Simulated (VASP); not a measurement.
All values below come from PBE GGA, VASP's PBE PAW potentials (set 64) (plane waves; VASP 6.6.1).

VASP ran on this input.

### INCAR
```
! general
SYSTEM  = Hf3N4
PREC    = Accurate
ENCUT   = 400
LREAL   = Auto   ! projection in real space or not
LASPH   = T   ! aspherical one-centre terms
NBANDS  = 51

! electronic loop
EDIFF   = 1E-6   ! SCF stop (eV)
NELM    = 100   ! most electronic steps
ALGO    = Normal   ! blocked Davidson
LMAXMIX = 6

! smearing
ISMEAR  = 0   ! Gaussian
SIGMA   = 0.01

! functional
GGA     = PE   ! PBE

! ions
ISIF    = 2   ! forces and stress, cell fixed

! output
LWAVE   = F
LCHARG  = F
```

File POSCAR:
```
Hf3N4
1
   -3.4075770000     3.4075770000     3.4075770000
    3.4075770000    -3.4075770000     3.4075770000
    3.4075770000     3.4075770000    -3.4075770000
Hf N
6 8
Direct
  0.8750000000   0.2500000000   0.1250000000
  0.7500000000   0.3750000000   0.6250000000
  0.6250000000   0.7500000000   0.3750000000
  0.2500000000   0.1250000000   0.8750000000
  0.1250000000   0.8750000000   0.2500000000
  0.3750000000   0.6250000000   0.7500000000
  0.5000000000   0.0000000000   0.6336600000
  0.0000000000   0.1336600000   0.5000000000
  0.8663400000   0.8663400000   0.8663400000
  0.1336600000   0.5000000000   0.0000000000
  0.0000000000   0.6336600000   0.5000000000
  0.5000000000   0.0000000000   0.1336600000
  0.6336600000   0.5000000000   0.0000000000
  0.3663400000   0.3663400000   0.3663400000
```

File KPOINTS:
```
Regular mesh
0
G
 5 5 5
0 0 0
```

POTCAR, in this order: Hf_pv N (PBE.64 set). Program: vasp_std.

Output

OUTCAR:
```
 ion  position               nearest neighbor table
   1  0.875  0.250  0.125-   9 2.24  10 2.24  11 2.24  12 2.24   7 2.49   8 2.49  13 2.49  14 2.49
                             4 3.19   5 3.19   5 3.19   6 3.19   2 3.19   2 3.19   4 3.19   6 3.19
   2  0.750  0.375  0.625-   7 2.24  10 2.24  11 2.24  14 2.24   9 2.49  12 2.49  13 2.49   8 2.49
                             3 3.19   6 3.19   6 3.19   5 3.19   1 3.19   1 3.19   3 3.19   5 3.19
   3  0.625  0.750  0.375-   7 2.24   8 2.24  13 2.24  14 2.24   9 2.49  12 2.49  10 2.49  11 2.49
                             5 3.19   6 3.19   4 3.19   2 3.19   2 3.19   6 3.19   4 3.19   5 3.19
   4  0.250  0.125  0.875-   8 2.24   9 2.24  12 2.24  13 2.24  14 2.49   7 2.49  10 2.49  11 2.49
                             5 3.19   6 3.19   1 3.19   3 3.19   1 3.19   5 3.19   6 3.19   3 3.19
   5  0.125  0.875  0.250-   7 2.24   8 2.24   9 2.24  10 2.24  14 2.49  12 2.49  13 2.49  11 2.49
                             3 3.19   4 3.19   2 3.19   4 3.19   1 3.19   1 3.19   2 3.19   3 3.19
   6  0.375  0.625  0.750-  11 2.24  12 2.24  13 2.24  14 2.24   9 2.49   7 2.49  10 2.49   8 2.49
                             3 3.19   4 3.19   1 3.19   3 3.19   2 3.19   4 3.19   2 3.19   1 3.19
   7  0.500  0.000  0.634-   2 2.24   3 2.24   5 2.24   4 2.49   1 2.49   6 2.49
   8  0.000  0.134  0.500-   3 2.24   4 2.24   5 2.24   2 2.49   1 2.49   6 2.49
   9  0.866  0.866  0.866-   1 2.24   4 2.24   5 2.24   3 2.49   6 2.49   2 2.49
  10  0.134  0.500  0.000-   1 2.24   2 2.24   5 2.24   4 2.49   3 2.49   6 2.49
  11  0.000  0.634  0.500-   1 2.24   2 2.24   6 2.24   4 2.49   5 2.49   3 2.49
  12  0.500  0.000  0.134-   1 2.24   4 2.24   6 2.24   2 2.49   5 2.49   3 2.49
  13  0.634  0.500  0.000-   3 2.24   4 2.24   6 2.24   2 2.49   5 2.49   1 2.49
  14  0.366  0.366  0.366-   2 2.24   3 2.24   6 2.24   5 2.49   4 2.49   1 2.49
  LATTYP: Found a body centered cubic cell.
 ALAT       =     6.8151540000
 Subroutine PRICEL returns:
 Original cell was already a primitive cell.
 Subroutine GETGRP returns: Found 24 space group operations
The static configuration has the point symmetry C_3 .
 The point group associated with its full space group is T_d .
The dynamic configuration has the point symmetry C_3 .
 Subroutine INISYM returns: Found 24 space group operations
 Subroutine IBZKPT returns following result:
 Found     10 irreducible k-points:

 Following reciprocal coordinates:
            Coordinates               Weight
  0.000000  0.000000  0.000000      1.000000
  0.200000  0.000000  0.000000     12.000000
  0.400000  0.000000  0.000000     12.000000
  0.200000  0.200000  0.000000     24.000000
  0.400000  0.200000  0.000000     24.000000
  0.200000  0.200000  0.200000      8.000000
 -0.200000  0.200000  0.200000      6.000000
 -0.400000  0.400000  0.200000     24.000000
 -0.400000 -0.400000  0.200000      8.000000
 -0.400000  0.400000  0.400000      6.000000
   k-points           NKPTS =     10   k-points in BZ     NKDIM =     10   number of bands    NBANDS=     51
   number of dos      NEDOS =    301   number of ions     NIONS =     14
   total plane-waves  NPLWV =  64000
   dimension x,y,z NGX =    40 NGY =   40 NGZ =   40
   dimension x,y,z NGXF=    80 NGYF=   80 NGZF=   80
   ions per type =               6   8
   PREC   = accura    normal or accurate (medium, high low for compatibility)
   ISTART =      0    job   : 0-new  1-cont  2-samecut
   ICHARG =      2    charge: 1-file 2-atom 10-const
   ISPIN  =      1    spin polarized calculation?
   LNONCOLLINEAR =      F non collinear calculations
   LSORBIT =      F    spin-orbit coupling
   INIWAV =      1    electr: 0-lowe 1-rand  2-diag
   ENCUT  =  400.0 eV  29.40 Ry    5.42 a.u.   9.62  9.62  9.62*2*pi/ulx,y,z
   NELM   =    100;   NELMIN=  2; NELMDL= -5     # of ELM steps
   EDIFF  = 0.1E-05   stopping-criterion for ELM
   LREAL  =      T    real-space projection
   NLSPLINE    = F    spline interpolate recip. space projectors
   LMAXMIX     =    6 max onsite mixed and CHGCAR
   VOSKOWN=      0    Vosko Wilk Nusair interpolation
   EDIFFG = 0.1E-04   stopping-criterion for IOM
   NSW    =      0    number of steps for IOM
   NBLOCK =      1;   KBLOCK =      1    inner block; outer block
   IBRION =     -1    ionic relax: 0-MD 1-quasi-New 2-CG
   NFREE  =      0    steps in history (QN), initial steepest desc. (CG)
   ISIF   =      2    stress and relaxation
   ISYM   =      2    0-nonsym 1-usesym 2-fastsym
   TEIN   =    0.0    initial temperature
   TEBEG  =    0.0;   TEEND  =   0.0 temperature during run
   SMASS  =  -3.00    Nose mass-parameter (am)
...
```

### OSZICAR
```
       N       E                     dE             d eps       ncg     rms          rms(c)
DAV:   1     0.563360982882E+03    0.56336E+03   -0.49185E+04  1020   0.160E+03
DAV:   2    -0.130526509566E+03   -0.69389E+03   -0.69130E+03  1309   0.426E+02
DAV:   3    -0.174163781052E+03   -0.43637E+02   -0.43602E+02  1077   0.878E+01
DAV:   4    -0.175316768602E+03   -0.11530E+01   -0.11521E+01  1101   0.153E+01
DAV:   5    -0.175355785989E+03   -0.39017E-01   -0.39011E-01  1160   0.223E+00    0.116E+02
DAV:   6    -0.149203850138E+03    0.26152E+02   -0.21420E+02  1121   0.449E+01    0.107E+02
DAV:   7    -0.148560898867E+03    0.64295E+00   -0.11796E+01  1096   0.150E+01    0.670E+01
DAV:   8    -0.148416938220E+03    0.14396E+00   -0.10067E+00  1082   0.519E+00    0.108E+01
DAV:   9    -0.148379267493E+03    0.37671E-01   -0.31197E-01  1136   0.210E+00    0.362E+00
DAV:  10    -0.148378439496E+03    0.82800E-03   -0.17078E-02  1192   0.615E-01    0.103E+00
DAV:  11    -0.148378377662E+03    0.61835E-04   -0.10083E-03  1232   0.133E-01    0.125E-01
DAV:  12    -0.148378380310E+03   -0.26485E-05   -0.44152E-05  1248   0.333E-02    0.413E-02
DAV:  13    -0.148378383117E+03   -0.28066E-05   -0.52764E-06   928   0.115E-02    0.354E-03
DAV:  14    -0.148378383183E+03   -0.66037E-07   -0.60016E-07   600   0.358E-03
   1 F= -.14837838E+03 E0= -.14837838E+03  d E =-.479663E-70
```

OUTCAR:
```
------------------------ aborting loop because EDIFF is reached ----------------------------------------
  FORCE on cell =-STRESS in cart. coord.  units (eV):
  Direction    XX          YY          ZZ          XY          YZ          ZX
  --------------------------------------------------------------------------------------
  Total      -15.1043643    -15.1043643    -15.1043643     -0.0000000     -0.0000000      0.0000000
  in kB     -152.9030002   -152.9030002   -152.9030002     -0.0000000     -0.0000000      0.0000000
  external PRESSURE =    -152.9030002 kB  Pullay stress =       0.0000000 kB
  volume of cell :      158.27
      direct lattice vectors                 reciprocal lattice vectors
    -3.407577000  3.407577000  3.407577000     0.000000000  0.146731827  0.146731827
     3.407577000 -3.407577000  3.407577000     0.146731827  0.000000000  0.146731827
     3.407577000  3.407577000 -3.407577000     0.146731827  0.146731827  0.000000000
 POSITION                                       TOTAL-FORCE (eV/Angst)
 -----------------------------------------------------------------------------------
     -1.70379      2.55568      3.40758         0.000000      0.000000      0.000000
      0.85189      3.40758      1.70379         0.000000      0.000000      0.000000
      1.70379      0.85189      3.40758         0.000000     -0.000000      0.000000
      2.55568      3.40758     -1.70379         0.000000     -0.000000      0.000000
      3.40758     -1.70379      2.55568         0.000000     -0.000000      0.000000
      3.40758      1.70379      0.85189         0.000000      0.000000      0.000000
      0.45546      3.86303     -0.45546        -0.147691     -0.147691      0.147691
      2.15925      1.24833     -1.24833        -0.147691      0.147691     -0.147691
      2.95212      2.95212      2.95212         0.147691      0.147691      0.147691
      1.24833     -1.24833      2.15925         0.147691     -0.147691     -0.147691
      3.86303     -0.45546      0.45546        -0.147691      0.147691     -0.147691
     -1.24833      2.15925      1.24833        -0.147691     -0.147691      0.147691
     -0.45546      0.45546      3.86303         0.147691     -0.147691     -0.147691
      1.24833      1.24833      1.24833         0.147691      0.147691      0.147691
 -----------------------------------------------------------------------------------
    total drift:                                0.000002      0.000002      0.000002
  FREE ENERGIE OF THE ION-ELECTRON SYSTEM (eV)
  ---------------------------------------------------
  free  energy   TOTEN  =      -148.3783831828 eV

  energy  without entropy=     -148.3783831828  energy(sigma->0) =     -148.37838318
```
(Selected blocks of OUTCAR.)

At this cut-off the stress carries a Pulay error, which pulls relaxed volumes low.

The structure comes from a computed database's Hf3N4 entry, a phase known from measurement. The cell was not relaxed at this level. The run is one of a series of settings (NBANDS = 51 against the base run), some of them coarse on purpose.
